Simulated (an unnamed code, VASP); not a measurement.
## SnSeS (1T-SnSSe 5 layers, AA) in two plane-wave programs

One calculation is typed for both programs; each brings its own data sets. How far apart do they land? Of the first pair: The structure shown is the start of the unnamed-code relaxation below; VASP solves that cell, so the two are compared at the walk's first step.

Main program and level: unnamed code; plane waves, with VASP 6.6.1 beside it; PBE with D3(BJ).

## Step 1: Set-up

The cell holds 15 atoms: 5 Se, 5 Sn and 5 S. Cell: a = 3.785 Å, b = 3.785 Å, c = 75.839 Å, α = 90.0°, β = 90.0°, γ = 120.0°. Vacuum lies along c.

## Step 2: unnamed code: relaxation, PBE with D3(BJ)

The unnamed code runs on its default PAW (the set named soft_2) files.

The two programs are compared at the cell with which this relaxation starts, whose forces are those of its first step.

Contents of input.yaml:

```yaml
crystal:
  lattice:
    - [3.785, 0.0, 0.0]
    - [-1.8925, 3.2779061533, 0.0]
    - [0.0, 0.0, 75.8393550995]
  atoms:
    - { symbol: Se, position: [0.6666666667, 0.3333333333, 0.3520599557] }
    - { symbol: Sn, position: [0.0, 0.0, 0.3672689963] }
    - { symbol: S, position: [0.3333333333, 0.6666666667, 0.3790627041] }
    - { symbol: Se, position: [0.6666666667, 0.3333333333, 0.4192792908] }
    - { symbol: Sn, position: [0.0, 0.0, 0.4344883314] }
    - { symbol: S, position: [0.3333333333, 0.6666666667, 0.4462820391] }
    - { symbol: Se, position: [0.6666666667, 0.3333333333, 0.4864986258] }
    - { symbol: Sn, position: [0.0, 0.0, 0.5017076664] }
    - { symbol: S, position: [0.3333333333, 0.6666666667, 0.5135013742] }
    - { symbol: Se, position: [0.6666666667, 0.3333333333, 0.5537179609] }
    - { symbol: Sn, position: [0.0, 0.0, 0.5689270014] }
    - { symbol: S, position: [0.3333333333, 0.6666666667, 0.5807207092] }
    - { symbol: Se, position: [0.6666666667, 0.3333333333, 0.6209372959] }
    - { symbol: Sn, position: [0.0, 0.0, 0.6361463365] }
    - { symbol: S, position: [0.3333333333, 0.6666666667, 0.6479400443] }
  periodic: [true, true, false]
kpoints:
  mp_grid: { grid: [12, 12, 1] }
hamiltonian:
  xc: pbe
  dispersion: d3bj
scf:
  occupations: { method: fermi_dirac, width: 0.05 }
  convergence: { dr2_threshold: 1.0e-09 }
relax:
  f_tol: 0.004
  max_steps: 90
  cell: {}
output:
  write_potential: true
  write_density: true
  volumetric_format: npy
```

Command:

```bash
> dft run input.yaml --threads 8 --pin off --max-ram 16384MiB --backend cpu --events-out ev --progress --plain --runs-dir out
```

Numbers of over 12 decimals in the logs are rounded to 6 here.

What it wrote:

```text
Warning: relax.cell: scf.convergence.dr2_threshold = 1e-9 eV is looser than the 1.42543308689e-10 eV advised for a relaxation that steers and ends on the stress (1e-10 eV for each atom of the cell: 15, times the square of relax.cell.stress_2d_tol = 0.05 N/m over 32.4 Å (the atoms' height at the walk's start and 5 Å past either face), 1.541e-2 GPa, over a crystal's default 0.05). What an SCF threshold leaves in a stress goes as its square root, and in the free energy as the threshold itself, and one threshold admits the most on a small cell: [figures from the program's tests cut] Set scf.convergence.dr2_threshold to 1.42543308689e-10 eV or tighter. [rest of the remark cut]
Engine: dft, x86_64-unknown-linux-gnu
Pseudopotentials: kind: paw
Pseudopotential: Se, paw, valence charge 16, recommended cutoff 420 eV (normal), Se.paw
Pseudopotential: Sn, paw, valence charge 14, recommended cutoff 420 eV (normal), Sn.paw
Pseudopotential: S, paw, valence charge 6, recommended cutoff 420 eV (normal), S.paw
Functional definition: PBE
  parameter kappa = 0.804
  parameter beta = 0.066725
  exchange = pbe_x(kappa = kappa, mu = beta*pi^2/3)
  correlation = pbe_c(beta = beta)
Crystal: 15 atoms, lattice volume = 940.929 Å³
Basis set: ecut = 420 eV, 18433 PW (Γ), exchange–correlation on 54×54×1024 points (8 copies of the dense FFT grid, shifted against one another)
Bands: 108, of which v1, the nominal top of the filled ones, is band 90 counted from 1 (89 counted from 0)
Symmetry: 6 space group operations
Space group: P3m1 (ITA 156), of the structure as read, at distance tolerance 9.8e-5 Å
k-points: 19 of 144 (time reversal used)
Non-local potential: Se, projectors of the file, l = 0: 2, l = 1: 2, l = 2: 3, l = 3: 1
Non-local potential: Sn, projectors of the file, l = 0: 2, l = 1: 2, l = 2: 2, l = 3: 2
Non-local potential: S, projectors of the file, l = 0: 2, l = 1: 2, l = 2: 2
PAW form: soft (Blöchl's): semilocal exchange-correlation on the pseudo side does not see the compensation charge
PAW one-centre angular grid: Se, 590 points (default); XC on 64 Gauss nodes
PAW one-centre angular grid: Sn, 590 points (default); XC on 64 Gauss nodes
PAW one-centre angular grid: S, 110 points (default); XC on 64 Gauss nodes
Initial density: superposition of atomic densities (neutral atoms: chi_scale 0, normalization atom), corrected by the library's trained network
Initial wavefunctions: pseudopotential atomic-orbital guess
Functional: x = pbe(κ = 0.804, μ = 0.219515), c = pbe(β = 0.066725)
SCF iter   1: F=—  HF=-61973.612761 eV  |F-HF|=—  |Δ(HF+E_count)|=         —  Δρ=2.69e-3  dr2=1.23e-1  ethr=1.77e-3  ⟨swp⟩=12.7  Hψ=12591  notcnv=0  defer=80
preconditioner: auto → Resta (q_TF=auto, 2.071 Å⁻¹)  ε∞=1.7  [insulator: Δε(μ)=0.640 eV  Ē_g=16.545 eV  σ=0.050 eV  W_gap=1.00  n_scr=162 (ndim 8)  ℏωp=13.8 eV  f_vac=0.659  D(μ)=0.00/eV (n_scr^D=0)  ε∞_Penn≈1.7  vacuum switching on, ρ_ref=2.0e-2 e/Å³]
SCF iter   2: F=—  HF=-61973.576904 eV  |F-HF|=—  |Δ(HF+E_count)|=   3.59e-2  Δρ=1.01e-3  dr2=3.47e-2  ethr=6.85e-5  ⟨swp⟩=3.3  Hψ=4533  notcnv=0  defer=192
SCF iter   3: F=—  HF=-61973.576117 eV  |F-HF|=—  |Δ(HF+E_count)|=   7.87e-4  Δρ=5.99e-4  dr2=2.88e-2  ethr=1.93e-5  ⟨swp⟩=3.1  Hψ=3702  notcnv=0  defer=192
SCF iter   4: F=—  HF=-61973.573070 eV  |F-HF|=—  |Δ(HF+E_count)|=   3.05e-3  Δρ=2.96e-4  dr2=9.83e-4  ethr=1.60e-5  ⟨swp⟩=2.4  Hψ=2815  notcnv=0  defer=192
SCF iter   5: F=—  HF=-61973.573613 eV  |F-HF|=—  |Δ(HF+E_count)|=   5.43e-4  Δρ=1.46e-4  dr2=1.28e-3  ethr=5.46e-7  ⟨swp⟩=3.5  Hψ=4488  notcnv=0  defer=192
SCF iter   6: F=—  HF=-61973.573520 eV  |F-HF|=—  |Δ(HF+E_count)|=   9.29e-5  Δρ=5.04e-5  dr2=2.83e-5  ethr=5.46e-7  ⟨swp⟩=2.9  Hψ=2519  notcnv=0  defer=192
SCF iter   7: F=—  HF=-61973.573392 eV  |F-HF|=—  |Δ(HF+E_count)|=   1.27e-4  Δρ=2.05e-5  dr2=1.33e-5  ethr=1.57e-8  ⟨swp⟩=3.5  Hψ=4236  notcnv=0  defer=192
SCF iter   8: F=—  HF=-61973.573638 eV  |F-HF|=—  |Δ(HF+E_count)|=   2.45e-4  Δρ=1.11e-5  dr2=6.73e-6  ethr=7.39e-9  ⟨swp⟩=3.0  Hψ=3479  notcnv=0  defer=192
SCF iter   9: F=—  HF=-61973.573637 eV  |F-HF|=—  |Δ(HF+E_count)|=   6.78e-7  Δρ=4.38e-6  dr2=1.82e-7  ethr=3.74e-9  ⟨swp⟩=2.9  Hψ=3378  notcnv=0  defer=192
SCF iter  10: F=—  HF=-61973.573637 eV  |F-HF|=—  |Δ(HF+E_count)|=   1.56e-7  Δρ=1.86e-6  dr2=8.54e-8  ethr=1.01e-10  ⟨swp⟩=3.6  Hψ=4048  notcnv=0  defer=192
[...]
SCF converged after 5 iterations
Free energy (F): -61986.580215 eV
Harris-Foulkes:  -61986.580215 eV  (|F-HF|=1.76e-9)
Internal energy: -61986.578768 eV  (E = F + TS)
E sigma→0 (E₀):  -61986.579492 eV
Entropy (-TS):   -0.001447 eV (-0.096 meV/atom)
Fermi energy:    -5.684352 eV
--- Per-component energies (eV) ---
  E_band       = -4905.679843
  E_kinetic    = 2061.508244
  E_local      = -2232174.590404  (includes V_loc(G=0)·N_el)
  E_nonlocal   = -2989.069359
  E_hartree    = 1115171.832336
  E_xc         = -2910.770600
  E_vxc        = -1399.349528  (∫ρ·V_xc dr)
  E_paw        = -33266.321318  (= ΣΔE_a)
  E_vpaw       = -747.840625  (= ΣTr[D̂ρ^β])
  E_aug_tail   = -0.003024  (compensation charges beyond the density's cutoff)
  E_ewald      = 1092125.702854
  E_disp       = -4.867498  (pairwise vdW)
  E_smearing   = -0.001447  (= −TS)
  E_closure    = -0.000000  (closes the sum)
  Σ components = -61986.580215   (vs F -61986.580215, Δ=0.00e0)
--- Forces (eV/Å), atoms counted from 1 ---
  atom   1  Se     0.00000000    -0.00000000     0.00107714
  atom   2  Sn    -0.00000000     0.00000000    -0.00037008
  atom   3  S      0.00000000     0.00000000    -0.00081184
  atom   4  Se     0.00000000    -0.00000000     0.00211839
  atom   5  Sn     0.00000000    -0.00000000    -0.00042650
  atom   6  S      0.00000000     0.00000000    -0.00138473
  atom   7  Se     0.00000000    -0.00000000     0.00367201
  atom   8  Sn    -0.00000000    -0.00000000    -0.00164021
  atom   9  S      0.00000000     0.00000000    -0.00241945
  atom  10  Se     0.00000000    -0.00000000     0.00255352
  atom  11  Sn     0.00000000    -0.00000000    -0.00061991
  atom  12  S      0.00000000     0.00000000    -0.00165167
  atom  13  Se     0.00000000    -0.00000000     0.00112766
  atom  14  Sn     0.00000000    -0.00000000    -0.00018213
  atom  15  S      0.00000000     0.00000000    -0.00103734
  max |Σ_I F_I| component: 4.85e-6 eV/Å
--- 2D stress c σ (N/m, compression-positive) ---
       -0.042228       0.000000      -0.000000
        0.000000      -0.042228       0.000000
       -0.000000       0.000000      -0.000000
  P = ½ c Tr σ = -0.0422 N/m
--- Band table (eV; the first three rows and the last of 19) ---
  k-point 0: bands = [... 86 lower, -6.0694, -6.0694, -5.8833, -5.8833, -4.9898, -4.5493, -4.1858, -3.8607, ... 14 higher]
  k-point 1: bands = [... 86 lower, -6.2455, -6.1171, -6.0808, -5.8867, -4.5303, -4.1906, -3.9562, -3.7430, ... 14 higher]
  k-point 2: bands = [... 86 lower, -6.3114, -6.1568, -6.1430, -5.9327, -4.2641, -4.0499, -3.8723, -3.6896, ... 14 higher]
  k-point 18: bands = [... 86 lower, -6.8968, -6.7683, -6.5384, -6.4200, -4.8823, -4.5516, -4.2408, -3.9240, ... 14 higher]
  the weakly bound empty levels are not read free of the cell's end (no_gap_told)
--- Relaxed structure (20 steps of the walk, 17 accepted, 2 SCFs on fresh bases) ---
  F+E_penalty+E_count = -61986.58021543 eV   max|allowed force component| = 3.672e-3 eV/Å   (the final SCF, on the basis selected at the relaxed cell)
  cell:  # Å, volume = 924.8497 Å³
    - [3.752520, 0, 0]
    - [-1.876260, 3.249777, 0]
    - [0, 0, 75.8393550995]
  atoms:
    - { symbol: Se, position: [0.666667, 0.333333, 0.323988] }
    - { symbol: Sn, position: [-1.6283067103469e-17, 0, 0.345310] }
    - { symbol: S, position: [0.333333, 0.666667, 0.364573] }
    - { symbol: Se, position: [0.666667, 0.333333, 0.401974] }
    - { symbol: Sn, position: [-8.333616524411461e-18, 0, 0.423250] }
    - { symbol: S, position: [0.333333, 0.666667, 0.442505] }
    - { symbol: Se, position: [0.666667, 0.333333, 0.479975] }
    - { symbol: Sn, position: [-3.3883700667646257e-19, 0, 0.501251] }
    - { symbol: S, position: [0.333333, 0.666667, 0.520507] }
    - { symbol: Se, position: [0.666667, 0.333333, 0.557961] }
    - { symbol: Sn, position: [7.644244151160588e-18, 0, 0.579236] }
    - { symbol: S, position: [0.333333, 0.666667, 0.598493] }
    - { symbol: Se, position: [0.666667, 0.333333, 0.635879] }
    - { symbol: Sn, position: [1.5603393817450562e-17, 0, 0.657189] }
    - { symbol: S, position: [0.333333, 0.666667, 0.676448] }
```

Run time: 4.9 min. Hardware: 8 threads of AMD EPYC 9B45 (Zen 5), shared host; peak memory 4.4 GiB.

[end of part 1 of 2]

[Lines on the potential files, build, host, timing and source positions are cut from VASP's logs without a mark.]

[Logs are printed without paths, hosts, clocks, repeated set-up lines and the standing remarks that a program may print on its own settings, such as how far it seeks lower states.]

[Hosts, paths, dates, database ids (printed as entryN), source tags and the programs' standing remarks are cut or masked in the printed files.]

[VASP runs that did not converge can be left out without a line of their own.]
